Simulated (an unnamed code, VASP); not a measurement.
# WS2: VASP beside the unnamed code

Aim: how closely do two programs agree when they are given the same cell, functional and k mesh? The cell is taken from a series of runs on this material, whose earlier steps may have relaxed, scaled, displaced or heated it; both programs get it as it stands.

Main program and level: unnamed code; plane waves, with VASP 6.6.1 beside it; PBEsol.

## Step 1: Set-up

The cell holds 3 atoms: 1 W and 2 S. Its edges and angles: a = 3.144 Å, b = 3.121 Å, c = 29.504 Å, α = 90.0°, β = 90.0°, γ = 120.2°. Vacuum lies along c.

As a file:

```cif
data_structure
_symmetry_space_group_name_H-M 'P 1'
_symmetry_Int_Tables_number 1
_cell_length_a 3.1443
_cell_length_b 3.1208
_cell_length_c 29.5040
_cell_angle_alpha 90.000
_cell_angle_beta 90.000
_cell_angle_gamma 120.250
_cell_volume 250.10
loop_
_atom_site_label
_atom_site_type_symbol
_atom_site_fract_x
_atom_site_fract_y
_atom_site_fract_z
_atom_site_occupancy
W1 W 0.00000 0.00000 0.33894 1
S2 S 0.33465 0.66929 0.39318 1
S3 S 0.66535 0.33071 0.28469 1
```

## Step 2: VASP: zone-centre phonons, PBEsol, pair 1

Second derivatives magnify differences that forces hide, and they need a tight electronic threshold.

Lines of VASP's logs that name or quote its potential files are left out.

INCAR reads:

```
SYSTEM = WS2
PREC = Accurate
ENCUT = 600
EDIFF = 1E-08
NELM = 120
ISMEAR = 1
SIGMA = 0.2
LREAL = .FALSE.
ALGO = Normal
GGA = PS
NBANDS = 15
LASPH = .TRUE.
LORBIT = 11
LWAVE = .FALSE.
LCHARG = .FALSE.
ISIF = 2
IBRION = 8
GGA_COMPAT = .FALSE.
NELMDL = -8
KPAR = 2
```

POSCAR reads:

```
WS2
1.0
    3.1443413190      0.0000000000      0.0000000000
   -1.5721706595      2.6958486659      0.0000000000
    0.0000000000      0.0000000000     29.5040000000
W S
1 2
Direct
    0.0000000000      0.0000000000      0.3389370933
    0.3346465849      0.6692931698      0.3931828375
    0.6653534151      0.3307068302      0.2846913491
```

KPOINTS reads:

```
Automatic mesh
0
Gamma
15 15 1
0 0 0
```

Potentials, in the order of the species: W and S (PBE family, release 64).

On the command line:

```sh
mpirun -np 2 vasp_std
```

Numbers of over 12 decimals in the logs are rounded to 6 here.

The log of the run:

```text
[banner, memory and clock lines left out]
running    2 mpi-ranks, on    1 nodes
 distrk:  each k-point on    1 cores,    2 groups
 distr:  one band on    1 cores,    1 groups

 POSCAR found type information on POSCAR W S
 POSCAR found :  2 types and       3 ions
|                                                                             |
|               ----> ADVICE to this user running VASP <----                  |
|                                                                             |
|     You enforced a specific xc type in the INCAR file but a different       |
|     [... a line on the potential file left out ...]
|     I HOPE YOU KNOW WHAT YOU ARE DOING!                                     |
|                                                                             |

 LDA part: xc-table for (Slater+PW92), standard interpolation
 POSCAR, INCAR and KPOINTS ok, starting setup
 FFT: planning ... GRIDC
 FFT: planning ... GRID_SOFT
 FFT: planning ... GRID
 WAVECAR not read
 entering main loop
       N       E                     dE             d eps       ncg     rms          rms(c)
DAV:   1     0.144920985472E+03    0.14492E+03   -0.61677E+03  1920   0.950E+02
DAV:   2    -0.672733691066E+01   -0.15165E+03   -0.14168E+03  3360   0.170E+02
DAV:   3    -0.253702208155E+02   -0.18643E+02   -0.18284E+02  2683   0.736E+01
DAV:   4    -0.257982156345E+02   -0.42799E+00   -0.42223E+00  2594   0.136E+01
DAV:   5    -0.258085709346E+02   -0.10355E-01   -0.10345E-01  2729   0.206E+00
DAV:   6    -0.258089401020E+02   -0.36917E-03   -0.36915E-03  2674   0.391E-01
DAV:   7    -0.258089534316E+02   -0.13330E-04   -0.13329E-04  2823   0.704E-02
DAV:   8    -0.258089540783E+02   -0.64674E-06   -0.64673E-06  2682   0.148E-02    0.280E+01
DAV:   9    -0.246841903788E+02    0.11248E+01   -0.34931E+00  2957   0.138E+01    0.125E+01
DAV:  10    -0.246101126697E+02    0.74078E-01   -0.21836E+00  2461   0.113E+01    0.678E+00
DAV:  11    -0.243952432058E+02    0.21487E+00   -0.36578E-01  2447   0.533E+00    0.101E+00
DAV:  12    -0.243964671504E+02   -0.12239E-02   -0.61712E-02  2677   0.166E+00    0.427E-01
DAV:  13    -0.243941254207E+02    0.23417E-02   -0.83962E-03  2572   0.702E-01    0.193E-01
DAV:  14    -0.243940626428E+02    0.62778E-04   -0.84756E-04  2606   0.227E-01    0.721E-02
[...]
DAV:  22    -0.243942541736E+02   -0.80040E-05   -0.63953E-07  2418   0.287E-03    0.782E-04
DAV:  23    -0.243942589052E+02   -0.47316E-05   -0.86209E-08  2499   0.110E-03    0.127E-03
DAV:  24    -0.243942647552E+02   -0.58500E-05   -0.22575E-07  2357   0.154E-03    0.676E-04
DAV:  25    -0.243942662227E+02   -0.14675E-05   -0.22393E-08  2332   0.545E-04    0.400E-04
DAV:  26    -0.243942676989E+02   -0.14763E-05   -0.30359E-08  2094   0.619E-04    0.301E-04
DAV:  27    -0.243942679382E+02   -0.23934E-06   -0.20098E-09  2278   0.256E-04    0.215E-04
DAV:  28    -0.243942680625E+02   -0.12422E-06   -0.20623E-10  1906   0.160E-04    0.164E-04
DAV:  29    -0.243942680720E+02   -0.95017E-08    0.67810E-10  2003   0.554E-05
   1 F= -.24394268E+02 E0= -.24393635E+02  d E =-.190032E-02
 Linear response reoptimize wavefunctions to high precision
DAV:   1    -0.243942681004E+02   -0.28386E-07    0.55595E-10  1655   0.827E-05
DAV:   2    -0.243942681004E+02   -0.90949E-12    0.76065E-10  2045   0.280E-05
 Linear response DOF=           6
 Linear response progress:
  Degree of freedom:   1/  6
       N       E                     dE             d eps       ncg     rms          rms(c)
RMM:   1    -0.112355695459E+00   -0.11236E+00   -0.97483E-02  3620   0.182E+00
RMM:   2    -0.109501313341E+00    0.28544E-02   -0.34331E-03  3073   0.380E-01    0.135E-01
RMM:   3    -0.109072599374E+00    0.42871E-03   -0.29720E-04  3107   0.937E-02    0.760E-02
RMM:   4    -0.108966517305E+00    0.10608E-03   -0.27837E-04  3075   0.101E-01    0.110E-02
RMM:   5    -0.108984108156E+00   -0.17591E-04   -0.47720E-06  3387   0.150E-02    0.315E-03
RMM:   6    -0.108991496482E+00   -0.73883E-05   -0.30187E-07  3312   0.310E-03    0.858E-04
RMM:   7    -0.108991934658E+00   -0.43818E-06    0.26502E-09  3415   0.107E-03    0.385E-04
RMM:   8    -0.108991801365E+00    0.13329E-06   -0.31435E-08  3455   0.571E-04    0.102E-04
RMM:   9    -0.108991645200E+00    0.15617E-06    0.41719E-09  3489   0.178E-04    0.524E-05
RMM:  10    -0.108991489537E+00    0.15566E-06    0.17916E-09  3448   0.717E-05    0.118E-05
RMM:  11    -0.108991492967E+00   -0.34293E-08    0.65660E-09  3600   0.219E-05    0.357E-06
 first order change of Fermi-energy   0.63094E-03
 force on displaced ion       1 direction 1 :  -8.498   0.000   0.000
 Linear response progress:
  Degree of freedom:   2/  6
       N       E                     dE             d eps       ncg     rms          rms(c)
RMM:   1    -0.112299214924E+00   -0.11230E+00   -0.95910E-02  3621   0.182E+00
RMM:   2    -0.109558778332E+00    0.27404E-02   -0.34363E-03  3078   0.382E-01    0.135E-01
RMM:   3    -0.109106914092E+00    0.45186E-03   -0.30494E-04  3110   0.953E-02    0.763E-02
RMM:   4    -0.108982922912E+00    0.12399E-03   -0.28798E-04  3087   0.102E-01    0.113E-02
RMM:   5    -0.108998415045E+00   -0.15492E-04   -0.46358E-06  3465   0.150E-02    0.534E-03
RMM:   6    -0.109007669167E+00   -0.92541E-05   -0.94817E-07  3340   0.447E-03    0.125E-03
[...]
Linear response progress:
  Degree of freedom:   3/  6
       N       E                     dE             d eps       ncg     rms          rms(c)
RMM:   1    -0.168903307048E+00   -0.16890E+00   -0.11671E-01  4292   0.204E+00
RMM:   2    -0.157118132537E+00    0.11785E-01   -0.72953E-03  3035   0.580E-01    0.215E-01
RMM:   3    -0.156374178091E+00    0.74395E-03   -0.61589E-04  3291   0.144E-01    0.125E-01
RMM:   4    -0.156279626415E+00    0.94552E-04   -0.51578E-04  3197   0.122E-01    0.373E-02
RMM:   5    -0.156360913530E+00   -0.81287E-04   -0.33778E-05  3319   0.317E-02    0.182E-02
RMM:   6    -0.156422533434E+00   -0.61620E-04   -0.62693E-06  3341   0.141E-02    0.556E-03
RMM:   7    -0.156406629601E+00    0.15904E-04   -0.64793E-07  3322   0.507E-03    0.215E-03
RMM:   8    -0.156408011807E+00   -0.13822E-05   -0.48284E-08  3428   0.113E-03    0.719E-04
RMM:   9    -0.156407114570E+00    0.89724E-06   -0.19675E-08  3454   0.454E-04    0.190E-04
RMM:  10    -0.156406778994E+00    0.33558E-06   -0.74640E-09  3498   0.139E-04    0.929E-05
RMM:  11    -0.156406618694E+00    0.16030E-06   -0.11200E-08  3351   0.184E-04    0.304E-05
RMM:  12    -0.156406598603E+00    0.20091E-07   -0.18272E-08  3596   0.664E-05    0.241E-05
RMM:  13    -0.156406651181E+00   -0.52578E-07   -0.22703E-09  3594   0.127E-04    0.244E-05
RMM:  14    -0.156406610140E+00    0.41041E-07   -0.45178E-08  3665   0.441E-05    0.754E-06
RMM:  15    -0.156406612757E+00   -0.26165E-08   -0.37023E-09  3736   0.438E-05    0.355E-06
 first order change of Fermi-energy   0.80834E-03
 force on displaced ion       1 direction 3 :   0.000  -0.211 -26.355
 Linear response progress:
  Degree of freedom:   4/  6
       N       E                     dE             d eps       ncg     rms          rms(c)
RMM:   1    -0.925159864517E-01   -0.92516E-01    0.36592E-03  8119   0.207E+00
RMM:   2    -0.918509664848E-01    0.66502E-03   -0.22895E-03  5574   0.378E-01    0.125E-01
RMM:   3    -0.921038824727E-01   -0.25292E-03   -0.16483E-04  5517   0.746E-02    0.703E-02
RMM:   4    -0.924267330073E-01   -0.32285E-03   -0.96821E-05  5714   0.515E-02    0.135E-02
RMM:   5    -0.923667269248E-01    0.60006E-04   -0.45709E-06  6058   0.127E-02    0.472E-03
RMM:   6    -0.923494601859E-01    0.17267E-04   -0.19895E-07  6064   0.334E-03    0.263E-03
RMM:   7    -0.923582970376E-01   -0.88369E-05    0.15049E-08  6019   0.127E-03    0.762E-04
RMM:   8    -0.923587077766E-01   -0.41074E-06   -0.46337E-08  6209   0.370E-04    0.302E-04
RMM:   9    -0.923583812092E-01    0.32657E-06    0.16976E-08  6286   0.852E-05    0.176E-04
RMM:  10    -0.923579088332E-01    0.47238E-06   -0.69399E-09  6027   0.728E-05    0.250E-05
RMM:  11    -0.923579362786E-01   -0.27445E-07   -0.85205E-09  6501   0.227E-05    0.581E-06
RMM:  12    -0.923579238896E-01    0.12389E-07    0.24365E-08  6298   0.134E-05    0.249E-06
RMM:  13    -0.923579007205E-01    0.23169E-07    0.35754E-09  6175   0.127E-05    0.982E-07
RMM:  14    -0.923578975200E-01    0.32004E-08    0.49452E-10  5084   0.109E-05    0.534E-07
 first order change of Fermi-energy  -0.41172E-03
 force on displaced ion       2 direction 1 :  -6.597   0.007  -0.004
 Linear response progress:
  Degree of freedom:   5/  6
       N       E                     dE             d eps       ncg     rms          rms(c)
RMM:   1    -0.923952357940E-01   -0.92395E-01   -0.63146E-04  4575   0.206E+00
RMM:   2    -0.913870399564E-01    0.10082E-02   -0.23304E-03  3142   0.377E-01    0.123E-01
RMM:   3    -0.916368255321E-01   -0.24979E-03   -0.15438E-04  3120   0.733E-02    0.694E-02
RMM:   4    -0.919557365431E-01   -0.31891E-03   -0.87767E-05  3226   0.500E-02    0.133E-02
RMM:   5    -0.919070504435E-01    0.48686E-04   -0.39726E-06  3464   0.128E-02    0.632E-03
RMM:   6    -0.918810891433E-01    0.25961E-04   -0.22039E-06  3365   0.506E-03    0.261E-03
RMM:   7    -0.918808238565E-01    0.26529E-06    0.15759E-08  3489   0.982E-04    0.201E-03
RMM:   8    -0.918893288045E-01   -0.85049E-05   -0.13793E-07  3243   0.111E-03    0.613E-04
RMM:   9    -0.918895902380E-01   -0.26143E-06    0.33460E-08  3520   0.313E-04    0.232E-04
RMM:  10    -0.918893355586E-01    0.25468E-06   -0.79068E-09  3586   0.632E-05    0.171E-04
RMM:  11    -0.918887012035E-01    0.63436E-06   -0.72326E-09  3408   0.802E-05    0.275E-05
RMM:  12    -0.918887682209E-01   -0.67017E-07   -0.40534E-08  3674   0.250E-05    0.187E-05
RMM:  13    -0.918887029955E-01    0.65225E-07    0.42252E-08  3495   0.178E-05    0.247E-06
RMM:  14    -0.918886934142E-01    0.95813E-08    0.68011E-09  3652   0.127E-05    0.897E-07
 first order change of Fermi-energy  -0.18764E-01
 force on displaced ion       2 direction 2 :   0.000  -6.773  -0.113
 Linear response progress:
  Degree of freedom:   6/  6
       N       E                     dE             d eps       ncg     rms          rms(c)
RMM:   1    -0.162747907187E+00   -0.16275E+00    0.22410E-02  4606   0.218E+00
RMM:   2    -0.159577980170E+00    0.31699E-02   -0.35135E-03  3108   0.445E-01    0.361E-01
RMM:   3    -0.159552845056E+00    0.25135E-04   -0.42544E-04  3268   0.125E-01    0.254E-01
RMM:   4    -0.159867895641E+00   -0.31505E-03   -0.41629E-04  3212   0.972E-02    0.644E-02
RMM:   5    -0.159746246245E+00    0.12165E-03   -0.19402E-04  3189   0.679E-02    0.242E-02
RMM:   6    -0.159725226155E+00    0.21020E-04   -0.66803E-06  3324   0.157E-02    0.564E-03
RMM:   7    -0.159719875712E+00    0.53504E-05   -0.36738E-07  3440   0.333E-03    0.354E-03
RMM:   8    -0.159721781249E+00   -0.19055E-05   -0.10002E-08  3454   0.855E-04    0.222E-03
RMM:   9    -0.159726258812E+00   -0.44776E-05   -0.52207E-08  3392   0.858E-04    0.258E-04
RMM:  10    -0.159726054935E+00    0.20388E-06    0.36567E-09  3484   0.237E-04    0.197E-04
RMM:  11    -0.159726412275E+00   -0.35734E-06    0.56911E-09  3499   0.194E-04    0.708E-05
RMM:  12    -0.159726775652E+00   -0.36338E-06   -0.17873E-08  3479   0.638E-05    0.408E-05
RMM:  13    -0.159727940884E+00   -0.11652E-05   -0.63909E-09  3686   0.179E-04    0.220E-05
RMM:  14    -0.159728100574E+00   -0.15969E-06   -0.24427E-07  3714   0.502E-05    0.178E-05
RMM:  15    -0.159728323054E+00   -0.22248E-06   -0.33772E-08  3730   0.656E-05    0.145E-05
RMM:  16    -0.159728321977E+00    0.10771E-08    0.30376E-08  3786   0.305E-05    0.559E-06
 first order change of Fermi-energy  -0.60168E+00
 force on displaced ion       2 direction 3 :  -0.000  -0.100 -14.886
 Linear response finished
```

OUTCAR, selected parts (step 2):

```text
ion  position               nearest neighbor table
   1  0.000  0.000  0.339-   3 2.41   2 2.41   3 2.41   3 2.41   2 2.41   2 2.41
   2  0.335  0.669  0.393-   1 2.41   1 2.41   1 2.41
   3  0.665  0.331  0.285-   1 2.41   1 2.41   1 2.41

  LATTYP: Found a base centered orthorhombic cell.
 ALAT       =     3.1443413190
 B/A-ratio  =     1.7147302995
 C/A-ratio  =     9.3832052588

 Subroutine GETGRP returns: Found  4 space group operations
 (whereof  2 operations were pure point group operations)

The static configuration has the point symmetry C_1h.
 The point group associated with its full space group is C_2h.

 Found     64 irreducible k-points:

   k-points           NKPTS =     64   k-points in BZ     NKDIM =     64   number of bands    NBANDS=     15

   dimension x,y,z NGX =    28 NGY =   28 NGZ =  240
   dimension x,y,z NGXF=    56 NGYF=   56 NGZF=  480

   ENCUT  =  600.0 eV  44.10 Ry    6.64 a.u.   6.28  6.23 58.93*2*pi/ulx,y,z

   NELECT =      18.0000    total number of electrons

 k-points in reciprocal lattice and weights: Automatic mesh
   0.00000000  0.00000000  0.00000000       0.004
   0.06666667  0.00000000  0.00000000       0.018
   0.13333333 -0.00000000  0.00000000       0.018
   0.20000000  0.00000000  0.00000000       0.018
   0.26666667 -0.00000000  0.00000000       0.018
   0.33333333  0.00000000  0.00000000       0.018
   0.40000000 -0.00000000  0.00000000       0.018
   0.46666667  0.00000000  0.00000000       0.018
   0.00000000  0.06666667  0.00000000       0.009
[...]
0.00000000  0.46666667  0.00000000       0.009
   0.06666667  0.46666667  0.00000000       0.009

 average (electrostatic) potential at core
       1 -48.6800       2 -94.7550       3 -94.7550

  Total       -0.2600570      0.3790375     -0.0632086      0.0000000     -0.0029232      0.0000000
  in kB       -1.6659927      2.4282121     -0.4049307      0.0000000     -0.0187268      0.0000000
  external PRESSURE =       0.1190962 kB  Pullay stress =       0.0000000 kB

  energy-cutoff  :      600.00
  volume of cell :      250.10
      direct lattice vectors                 reciprocal lattice vectors
     3.144341319  0.000000000  0.000000000     0.318031632  0.185470352  0.000000000
    -1.572170660  2.695848666  0.000000000     0.000000000  0.370940703  0.000000000
     0.000000000  0.000000000 29.504000000     0.000000000  0.000000000  0.033893709

 POSITION                                       TOTAL-FORCE (eV/Angst)
 -----------------------------------------------------------------------------------
      0.00000      0.00000     10.00000         0.000000      0.000000      0.000000
      0.00000      1.80431     11.60047         0.000000     -0.000928     -0.017240
      1.57217      0.89154      8.39953        -0.000000      0.000928      0.017240
 -----------------------------------------------------------------------------------
    total drift:                               -0.000000     -0.000000      0.000001

 Eigenvectors and eigenvalues of the dynamical matrix
 ----------------------------------------------------

   1 f  =   11.641436 THz    73.145300 2PiTHz  388.316510 cm-1    48.145090 meV
             X         Y         Z           dx          dy          dz
      0.000000  0.000000 10.000000     0.000000   -0.006233   -0.508430
      0.000000  1.804313 11.600466     0.000000    0.007578    0.608829
      1.572171  0.891536  8.399534    -0.000000    0.007578    0.608829

   2 f  =   11.245183 THz    70.655568 2PiTHz  375.098927 cm-1    46.506319 meV
             X         Y         Z           dx          dy          dz
      0.000000  0.000000 10.000000     0.000000   -0.000000   -0.000000
      0.000000  1.804313 11.600466     0.000000    0.009806    0.707039
      1.572171  0.891536  8.399534    -0.000000   -0.009806   -0.707039

   3 f  =    8.272024 THz    51.974661 2PiTHz  275.925029 cm-1    34.210328 meV
             X         Y         Z           dx          dy          dz
      0.000000  0.000000 10.000000    -0.000000    0.000000   -0.000000
      0.000000  1.804313 11.600466    -0.707107    0.000000   -0.000000
      1.572171  0.891536  8.399534     0.707107   -0.000000    0.000000

   4 f  =    8.258562 THz    51.890075 2PiTHz  275.475972 cm-1    34.154652 meV
             X         Y         Z           dx          dy          dz
      0.000000  0.000000 10.000000    -0.000000   -0.000000   -0.000000
      0.000000  1.804313 11.600466     0.000000    0.707039   -0.009806
      1.572171  0.891536  8.399534    -0.000000   -0.707039    0.009806

   5 f  =    6.868661 THz    43.157067 2PiTHz  229.113856 cm-1    28.406485 meV
             X         Y         Z           dx          dy          dz
      0.000000  0.000000 10.000000    -0.000000    0.507689   -0.006217
      0.000000  1.804313 11.600466     0.000000   -0.609138    0.007585
      1.572171  0.891536  8.399534     0.000000   -0.609138    0.007585

   6 f  =    6.589787 THz    41.404850 2PiTHz  219.811618 cm-1    27.253155 meV
             X         Y         Z           dx          dy          dz
      0.000000  0.000000 10.000000     0.510038    0.000000    0.000000
      0.000000  1.804313 11.600466    -0.608219   -0.000000   -0.000000
      1.572171  0.891536  8.399534    -0.608219   -0.000000    0.000000

   7 f/i=    0.001077 THz     0.006766 2PiTHz    0.035922 cm-1     0.004454 meV
             X         Y         Z           dx          dy          dz
      0.000000  0.000000 10.000000     0.000000   -0.073982   -0.857898
      0.000000  1.804313 11.600466     0.000000   -0.030913   -0.358208
      1.572171  0.891536  8.399534     0.000000   -0.030913   -0.358208

   8 f/i=    0.006587 THz     0.041388 2PiTHz    0.219723 cm-1     0.027242 meV
             X         Y         Z           dx          dy          dz
      0.000000  0.000000 10.000000    -0.000000   -0.858335    0.073960
      0.000000  1.804313 11.600466    -0.000000   -0.357684    0.030940
      1.572171  0.891536  8.399534    -0.000000   -0.357684    0.030940

   9 f/i=    0.011454 THz     0.071965 2PiTHz    0.382049 cm-1     0.047368 meV
             X         Y         Z           dx          dy          dz
      0.000000  0.000000 10.000000     0.860152   -0.000000    0.000000
      0.000000  1.804313 11.600466     0.360652   -0.000000    0.000000
      1.572171  0.891536  8.399534     0.360652   -0.000000    0.000000

 ELASTIC MODULI CONTR FROM IONIC RELAXATION (kBar)
 Direction    XX          YY          ZZ          XY          YZ          ZX
 --------------------------------------------------------------------------------
 XX        -244.8617   -131.0223   -320.8925      0.0000    125.5229     -0.0000
 YY        -131.0223   -234.1967   -314.6027      0.0000   -126.4033     -0.0000
 ZZ        -320.8925   -314.6027   -544.9742      0.0000     -4.0724     -0.0000
 XY           0.0000      0.0000      0.0000    -57.4071     -0.0000    122.9206
 YZ         125.5229   -126.4033     -4.0724     -0.0000   -292.6927      0.0000
 ZX          -0.0000     -0.0000     -0.0000    122.9206      0.0000   -263.1987
 --------------------------------------------------------------------------------
```

[end of part 1 of 2]

[Lines on the potential files, build, host, timing and source positions are cut from VASP's logs without a mark.]

[Logs are printed without paths, hosts, clocks, repeated set-up lines and the standing remarks that a program may print on its own settings, such as how far it seeks lower states.]

[Hosts, paths, dates, database ids (printed as entryN), source tags and the programs' standing remarks are cut or masked in the printed files.]

[VASP runs that did not converge can be left out without a line of their own.]
